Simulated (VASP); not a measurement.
# From one sheet to two: 1T-SnS2 monolayer, part 5 of 5

What are the lattice, gap and band positions of 1T-SnS2 monolayer, and what does a second sheet change?

VASP 6.6.1, plane waves and PAW; the level of theory is named at each step.

So far, gap on the k-mesh (eV): step 2 (relaxing the monolayer) 1.64; step 8 (a rigid stacking) 1.58; step 13 (relaxing the bilayer) 1.58.

### Step 14. Levels and bands of the bilayer

Level of this step: PBE with D3(BJ); plane waves and PAW (Sn, S) (VASP).

The same static run as for one sheet shows what the neighbour does to the levels.

Contents of INCAR:

```
SYSTEM = SnS2
PREC = Normal
ENCUT = 350
EDIFF = 1E-06
NELM = 120
ISMEAR = 0
SIGMA = 0.03
LREAL = .FALSE.
ALGO = Fast
GGA = PE
IVDW = 12
NBANDS = 22
LORBIT = 11
LWAVE = .FALSE.
LCHARG = .FALSE.
KPAR = 4
IDIPOL = 3
LDIPOL = .TRUE.
DIPOL = 0.5 0.5 0.5
LVHAR = .TRUE.
LVACPOTAV = .TRUE.
NEDOS = 1500
```

Contents of POSCAR:

```
SnS2
1.0
    3.6605172481      0.0000000000      0.0000000000
   -1.8302586240      3.1701009278      0.0000000000
    0.0000000000      0.0000000000     26.0381681040
Sn S
2 4
Direct
    0.0000000000      0.0000000000      0.3878094854
    0.0000000000      0.0000000000      0.6121905146
    0.3333333300      0.6666666700      0.3308196465
    0.6666666700      0.3333333300      0.4446737683
    0.3333333300      0.6666666700      0.5553262317
    0.6666666700      0.3333333300      0.6691803535
```

Contents of KPOINTS:

```
Automatic mesh
0
Gamma
9 9 1
0 0 0
```

Contents of KPOINTS_OPT:

```
Line mode
14
Line-mode
Reciprocal
  0.00000000   0.00000000   0.00000000 GAMMA
  0.50000000   0.00000000   0.00000000 M

  0.50000000   0.00000000   0.00000000 M
  0.33333333   0.33333333   0.00000000 K

  0.33333333   0.33333333   0.00000000 K
  0.00000000   0.00000000   0.00000000 GAMMA
```

PAW data sets: Sn and S (PBE family, release 64).

Run with:

```sh
$ mpirun -np 4 vasp_std
```

The log of the run:

```text
[... set-up lines as in an earlier step ...]
 entering main loop
       N       E                     dE             d eps       ncg     rms          rms(c)
DAV:   1     0.209055943723E+03    0.20906E+03   -0.92960E+03   528   0.812E+02
DAV:   2    -0.519120192781E+00   -0.20958E+03   -0.20361E+03   788   0.186E+02
DAV:   3    -0.266645795310E+02   -0.26145E+02   -0.25829E+02   642   0.734E+01
DAV:   4    -0.275326548870E+02   -0.86808E+00   -0.86525E+00   722   0.159E+01
DAV:   5    -0.275582830155E+02   -0.25628E-01   -0.25609E-01   700   0.266E+00    0.119E+01
RMM:   6    -0.265431385018E+02    0.10151E+01   -0.16037E+00   539   0.492E+00    0.792E+00
RMM:   7    -0.265013590204E+02    0.41779E-01   -0.17320E+00   578   0.513E+00    0.183E+00
RMM:   8    -0.264221889083E+02    0.79170E-01   -0.30646E-01   572   0.263E+00    0.327E-01
RMM:   9    -0.264241801924E+02   -0.19913E-02   -0.26257E-02   653   0.990E-01    0.182E-01
RMM:  10    -0.264244376707E+02   -0.25748E-03   -0.60832E-03   713   0.413E-01    0.534E-02
RMM:  11    -0.264246118397E+02   -0.17417E-03   -0.12938E-03   680   0.186E-01    0.284E-02
RMM:  12    -0.264246388815E+02   -0.27042E-04   -0.27151E-04   749   0.845E-02    0.238E-02
RMM:  13    -0.264246630824E+02   -0.24201E-04   -0.56337E-05   709   0.361E-02    0.687E-03
RMM:  14    -0.264246849232E+02   -0.21841E-04   -0.10963E-05   605   0.151E-02    0.292E-03
RMM:  15    -0.264247048183E+02   -0.19895E-04   -0.23511E-06   487   0.682E-03    0.137E-03
RMM:  16    -0.264247214747E+02   -0.16656E-04   -0.13610E-06   454   0.488E-03    0.267E-03
RMM:  17    -0.264247297718E+02   -0.82971E-05   -0.10865E-06   454   0.359E-03    0.870E-04
RMM:  18    -0.264247316553E+02   -0.18835E-05   -0.40846E-07   385   0.247E-03    0.780E-04
RMM:  19    -0.264247329798E+02   -0.13244E-05   -0.12541E-07   335   0.182E-03    0.693E-04
RMM:  20    -0.264247342314E+02   -0.12517E-05   -0.34714E-08   256   0.135E-03    0.238E-04
RMM:  21    -0.264247354185E+02   -0.11871E-05   -0.31668E-08   227   0.126E-03    0.401E-04
RMM:  22    -0.264247354422E+02   -0.23684E-07    0.00000E+00   170   0.113E-03
 [... a notice as in an earlier step ...]

   1 F= -.28094493E+02 E0= -.28094493E+02  d E =-.641962E-12
 Start KPOINTS_OPT (optional k-point list driver)
k-point batch [1-12\42]
       N       E                     dE             ncg
DAV:   1     0.945758991821E+02   -0.34518E+04      536
DAV:   2    -0.223811221622E+04   -0.23327E+04      820
DAV:   3    -0.252904459402E+04   -0.29093E+03      654
DAV:   4    -0.253875353268E+04   -0.97089E+01      766
DAV:   5    -0.253900435650E+04   -0.25082E+00      724
DAV:   6    -0.253901231762E+04   -0.79611E-02      782
DAV:   7    -0.253901250309E+04   -0.18547E-03      724
DAV:   8    -0.253901251150E+04   -0.84029E-05      590
DAV:   9    -0.253901251191E+04   -0.41672E-06      476
[...]
k-point batch [37-42\42]
       N       E                     dE             ncg
DAV:   1     0.419344293321E+04   -0.46989E+03      264
DAV:   2     0.301985523492E+04   -0.11736E+04      418
DAV:   3     0.286780175104E+04   -0.15205E+03      344
DAV:   4     0.286286717729E+04   -0.49346E+01      384
DAV:   5     0.286274329102E+04   -0.12389E+00      344
DAV:   6     0.286273806078E+04   -0.52302E-02      408
DAV:   7     0.286273801350E+04   -0.47283E-04      352
DAV:   8     0.286273801205E+04   -0.14492E-05      320
DAV:   9     0.286273801197E+04   -0.79829E-07      216
```

Wall time 80 s (4 MPI ranks of AMD EPYC 7R43, shared host); peak memory 0.84 GiB.

OUTCAR, selected parts (step 14):

```text
   NELECT =      32.0000    total number of electrons

 E-fermi :  -2.0025

 k-point     1 :       0.0000    0.0000    0.0000
  band No.  band energies     occupation
    ...
     12      -2.5259      2.00000
     13      -2.3090      2.00000
     14      -2.3090      2.00000
     15      -2.2385      2.00000
     16      -2.2385      2.00000
     17       0.1030      0.00000
     18       0.7395      0.00000
     19       1.6839      0.00000
     20       1.7178      0.00000
     21       3.2357      0.00000
    ...

 Edisp (eV)   -1.66976

  Total       0.05518     0.05518    -0.02998     0.00000     0.00000     0.00000
  in kB       0.29259     0.29259    -0.15896     0.00000     0.00000     0.00000
  external pressure =        0.14 kB  Pullay stress =        0.00 kB

 POSITION                                       TOTAL-FORCE (eV/Angst)
 -----------------------------------------------------------------------------------
      0.00000      0.00000     10.09785         0.000000      0.000000     -0.009682
      0.00000      0.00000     15.94032         0.000000     -0.000000      0.009682
     -0.00000      2.11340      8.61394        -0.000000      0.000000      0.002052
      1.83026      1.05670     11.57849         0.000000     -0.000000      0.013141
     -0.00000      2.11340     14.45968        -0.000000      0.000000     -0.013141
      1.83026      1.05670     17.42423         0.000000      0.000000     -0.002052
 -----------------------------------------------------------------------------------
    total drift:                                0.000000     -0.000000     -0.000000

  FREE ENERGIE OF THE ION-ELECTRON SYSTEM (eV)
  ---------------------------------------------------
  free  energy   TOTEN  =       -28.0944928061 eV

  energy  without entropy=      -28.0944928061  energy(sigma->0) =      -28.09449281

 vacuum level on the upper side and lower side of the slab         4.597         4.597

[... 9 parts as in an earlier step ...]

[... 9 further parts left out ...]
```

This step gave:

* electronic cycles: 22
* Fermi energy: -2.002 eV
* least gap on mesh and path: 1.520 eV
* least direct gap on mesh and path: 1.745 eV
* vacuum levels: 4.597, 4.597 eV
* ionisation potentials of the upper and lower face: 6.726, 6.726 eV
* electron affinities of the upper and lower face: 5.206, 5.206 eV

Electronic bands along the path, in eV, zero at the valence-band top; v1 is the highest filled band, c1 the lowest empty one:

```tsv
point	v4	v3	v2	v1	c1	c2	c3	c4
Γ	-0.18	-0.18	-0.11	-0.11	2.23	2.87	3.81	3.85
0.46 of the way	-0.94	-0.23	-0.18	-0.04	2.52	2.83	4.80	5.06
M	-0.72	-0.53	-0.42	-0.23	1.52	1.67	4.67	4.79
0.54 of the way	-1.02	-0.81	-0.56	-0.33	2.28	2.45	5.60	5.83
K	-1.00	-1.00	-0.44	-0.44	2.34	2.88	5.76	5.76
0.46 of the way	-1.08	-0.89	-0.44	-0.10	2.80	2.83	5.52	5.65
Γ	-0.18	-0.18	-0.11	-0.11	2.23	2.87	3.81	3.85
```

Of the projections kept (Sn, S), the largest for each band there; the rest of the weight can lie on other orbitals:

```tsv
point	v4	v3	v2	v1	c1	c2	c3	c4
Γ	S 0.85	S 0.85	S 0.85	S 0.85	S 0.54	S 0.56	Sn 0.73	Sn 0.74
M	S 0.85	S 0.87	S 0.87	S 0.87	Sn 0.54	Sn 0.54	Sn 0.66	Sn 0.55
K	S 0.88	S 0.88	S 0.89	S 0.89	S 0.54	S 0.58	Sn 0.59	Sn 0.59
Γ	S 0.85	S 0.85	S 0.85	S 0.85	S 0.54	S 0.56	Sn 0.73	Sn 0.74
```

Zero at the Fermi level. Planar average of the electrostatic potential against height:

```tsv
height (Å)	planar average of the electrostatic potential (eV)
0.0	6.60
0.5	6.60
1.0	6.60
1.5	6.60
2.0	6.60
2.5	6.60
3.0	6.60
3.5	6.60
4.0	6.60
4.5	6.60
5.0	6.60
5.5	6.60
6.0	6.59
6.5	6.55
7.0	6.34
7.5	5.37
8.0	0.411
8.5	-8.47
9.0	-7.36
9.5	-6.01
10.0	-8.49
10.5	-7.27
11.0	-6.05
11.5	-9.26
12.0	-3.67
12.5	4.31
13.0	5.70
13.5	4.51
14.0	-2.86
14.5	-9.22
15.0	-6.28
15.5	-7.05
16.0	-8.53
16.5	-6.24
17.0	-7.06
17.5	-8.78
18.0	-0.336
18.5	5.20
19.0	6.31
19.5	6.54
20.0	6.59
20.5	6.60
21.0	6.60
21.5	6.60
22.0	6.60
22.5	6.60
23.0	6.60
23.5	6.60
24.0	6.60
24.5	6.60
25.0	6.60
25.5	6.60
```

Density of states in the PAW spheres, an atom over height of the layer and energy from the Fermi level.

Ten even steps from '0' (0.00 states/eV) to '9' (1.27 states/eV), each cell a mean:
```
000000
101101
929929
837738
513315
323323
322223
343343
343343
222222
121121
121121
131131
000000
010010
121121
020020
030030
040040
050050
000000
000000
```
Columns: height of the layer (Å) from 8.6 to 17.4 (not evenly spaced); rows upwards: energy from the Fermi level (eV) from -7.9 to 0.5.

The map of layer states is cut here 0.5 eV above the Fermi level, so it leaves out the states above that.

The vacuum level lies 6.73 eV above the highest filled level at the upper face; both faces agree, as the slab has next to no dipole.

The program found no field-free point at its default tolerance, but its printed level agrees with the flat part of the planar average.

### Step 15. Derived quantities

This step: monolayer and bilayer, PBE + D3(BJ); plane waves and PAW (VASP 6.6.1).

No new run; the numbers come from the runs before.

This step gave:

```yaml
polarisability_per_area_of_the_slab_or_monolayer: 0.3794 Å
gap_with_spin_orbit: 1.579 eV
binding_energy: -19.14 meV/Å²
interlayer_gap: 2.881 Å
bilayer_gap: 1.520 eV
bilayer_level_below_vacuum: 6.726 eV
lattice_a: 3.661 Å
lattice_b: 3.661 Å
thickness: 2.969 Å
monolayer_gap: 1.577 eV
ionisation_potential_at_the_upper_face: 6.755 eV
```

VASP counts both for electrons: a positive EFIELD is a field along -c, and a positive dipole, in electrons times A, points along -c. Field, by row:

```tsv
EFIELD (eV/Å)	dipole along z of the monolayer (e Å)	energy change of the monolayer (eV)
-0.1	-0.03058	-0.001534
0	0	0
0.1	0.03058	-0.001534
```

Rigid sheets, 3.1 Å apart. Stackings, by row:

```tsv
stacking	energy above the lowest (meV/Å²)
same orientation, shift 0.00 0.00	0
turned by 180 degrees, shift 0.33 0.67	0.1505
same orientation, shift 0.67 0.33	0.9221
same orientation, shift 0.33 0.67	13.62
turned by 180 degrees, shift 0.00 0.00	14.6
```

The polarisability is the slope of the dipole against the field, as a volume for each unit of area.

### Step 16. Summary of results

| Item | Value |
| --- | --- |
| lattice a | 3.66 Å |
| monolayer gap | 1.58 eV |
| gap with spin orbit | 1.58 eV |
| binding energy | -19.1 meV/Å² |
| interlayer gap | 2.88 Å |
| bilayer gap | 1.52 eV |
| polarisability per area of the slab or monolayer | 0.379 Å |

In words: The monolayer relaxes to a = 3.661 Å and has a gap of 1.58 eV. The ionisation potential is 6.76 eV at both faces. Of 5 rigid stackings the lowest has the upper sheet in the same orientation and shifted by (0.00, 0.00) in cell vectors, and the highest lies 14.6 meV/Å² above it. Relaxed, the sheets lie 2.88 Å apart and bind by 19.1 meV/Å². The next stacking lies close, and only the lowest was relaxed, so the order could change. The second sheet narrows the gap, to 1.52 eV. All runs are without spin polarisation. The bilayer keeps the monolayer's lattice, and only high-symmetry stackings were tried. Semilocal gaps are too small. Levels against the vacuum, binding and the bilayer's gap are without spin-orbit coupling.

[Lines on the potential files, build, host, timing and source positions are cut from VASP's logs without a mark.]

[Logs are printed without paths, hosts, clocks, repeated set-up lines and the standing remarks that a program may print on its own settings, such as how far it seeks lower states.]

[Hosts, paths, dates, database ids (printed as entryN), source tags and the programs' standing remarks are cut or masked in the printed files.]

[Runs that stopped without an error message from VASP are left out.]

[In band tables of VASP the shares of atoms and orbitals are scaled to a sum of 1 inside the atoms' spheres.]
